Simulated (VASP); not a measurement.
Level of theory: PBEsol GGA, VASP's PBE PAW potentials (set 64) (plane waves; VASP). For the first row: Numerical set-up: 400 eV cut-off, 6×6×4 Γ-centred mesh, tetrahedra with Blöchl corrections, potentials Ca_sv Mg Bi_d.

```
system                        energy (eV/atom)
----------------------------  ----------------
Bi2CaMg2 (space group P-3m1)           -3.4107
Ca (fcc)                               -2.1333
Mg (hcp)                               -1.7234
Bi (a7)                                -4.3033
```

The references are the elements' solids at the same level; no temperature or zero-point terms are added.     Spin-orbit coupling is left out, which shifts such energies by up to tenths of an eV for the heavy elements here.

**Question.** What is the formation energy per atom of Bi2CaMg2?

**Answer.** The references average (1×(-2.1333) + 2×(-1.7234) + 2×(-4.3033))/5 = -2.8373 eV, so the formation energy is -3.4107 − (-2.8373) = -0.573 eV/atom.
